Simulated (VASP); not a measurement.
Level of theory: PBE GGA, VASP's PBE PAW potentials (set 64) (plane waves; VASP).

VASP input:

**KPOINTS**
```
Automatic mesh
0
G
 1 1 1
0 0 0
```

INCAR:
```
SYSTEM  =  Sr atom
PREC  =  Normal; ENCUT  =  520; LREAL  =  .False.
LASPH  =  .True.; ISYM  =  0
EDIFF  =  1E-6; NELM  =  200; ALGO  =  All
LMAXMIX  =  4
ISMEAR  =  0; SIGMA  =  0.01
GGA  =  PE
ISPIN  =  2; MAGMOM  =  0; NUPDOWN  =  0
LWAVE  =  .False.; LCHARG  =  .False.; LORBIT  =  10
```

### POSCAR
```
Sr atom
1
   12.0000000000     0.0000000000     0.0000000000
    0.0000000000    12.5000000000     0.0000000000
    0.0000000000     0.0000000000    13.0000000000
Sr
1
Direct
  0.0000000000   0.0000000000   0.0000000000
```

POTCAR, in this order: Sr_sv (PBE.64 set). Program: vasp_gam. Read from the step before: WAVECAR.

The run wrote:

File OSZICAR:
```
       N       E                     dE             d eps       ncg     rms           ort
SDA:   1    -0.335261358636E-01   -0.33526E-01    0.00000E+00     9   0.770E-05   0.000E+00
CGA:   2    -0.335300551592E-01   -0.39193E-05   -0.46075E-05     9   0.288E-05  -0.173E-05
CGA:   3    -0.335303061548E-01   -0.25100E-06   -0.29744E-06     9   0.902E-06   0.437E-06
   1 F= -.33530306E-01 E0= -.33530306E-01  d E =-.643506E-38  mag=     0.0000
```

**OUTCAR**
```
------------------------ aborting loop because EDIFF is reached ----------------------------------------
  FORCE on cell =-STRESS in cart. coord.  units (eV):
  Direction    XX          YY          ZZ          XY          YZ          ZX
  --------------------------------------------------------------------------------------
  Total       -0.0375785     -0.0249101     -0.0181606     -0.0000700      0.0000528     -0.0000501
  in kB       -0.0308756     -0.0204668     -0.0149213     -0.0000575      0.0000433     -0.0000411
  external PRESSURE =      -0.0220879 kB  Pullay stress =       0.0000000 kB
  volume of cell :     1950.00
      direct lattice vectors                 reciprocal lattice vectors
    12.000000000  0.000000000  0.000000000     0.083333333  0.000000000  0.000000000
     0.000000000 12.500000000  0.000000000     0.000000000  0.080000000  0.000000000
     0.000000000  0.000000000 13.000000000     0.000000000  0.000000000  0.076923077
 POSITION                                       TOTAL-FORCE (eV/Angst)
 -----------------------------------------------------------------------------------
      0.00000      0.00000      0.00000         0.000228      0.000083      0.000152
 -----------------------------------------------------------------------------------
    total drift:                                0.000228      0.000083      0.000152
  FREE ENERGIE OF THE ION-ELECTRON SYSTEM (eV)
  ---------------------------------------------------
  free  energy   TOTEN  =        -0.0335303062 eV

  energy  without entropy=       -0.0335303062  energy(sigma->0) =       -0.03353031

 total charge

# of ion       s       p       d       tot
------------------------------------------
    1        2.150   5.616   0.000   7.766

 magnetization (x)

# of ion       s       p       d       tot
------------------------------------------
    1       -0.000   0.000   0.000  -0.000
```
(Selected blocks of OUTCAR.)

### OUTCAR
```
 val. band max:       -3.3621975523   @ k =   0.0000   0.0000   0.0000

 cond. band min:      -1.1291775898   @ k =   0.0000   0.0000   0.0000


 Fermi energy:        -3.2706628993

 spin component 1

 k-point     1 :       0.0000    0.0000    0.0000
  band No.  band energies     occupation
      1     -40.7365      1.00000
      2     -22.6590      1.00000
      3     -22.6589      1.00000
      4     -22.6587      1.00000
      5      -3.3622      1.00000
      6      -1.1292      0.00000
      7      -1.0955      0.00000
      8      -1.0878      0.00000
      9      -1.0732      0.00000

 Fermi energy:        -3.2706628993

 spin component 2

 k-point     1 :       0.0000    0.0000    0.0000
  band No.  band energies     occupation
      1     -40.7365      1.00000
      2     -22.6590      1.00000
      3     -22.6589      1.00000
      4     -22.6587      1.00000
      5      -3.3622      1.00000
      6      -1.1262      0.00000
      7      -1.1009      0.00000
      8      -1.0953      0.00000
      9      -1.0736      0.00000
```

The atom is in its closed-shell ground state, with 5s filled in both spins.

The cell is a free atom in a box.
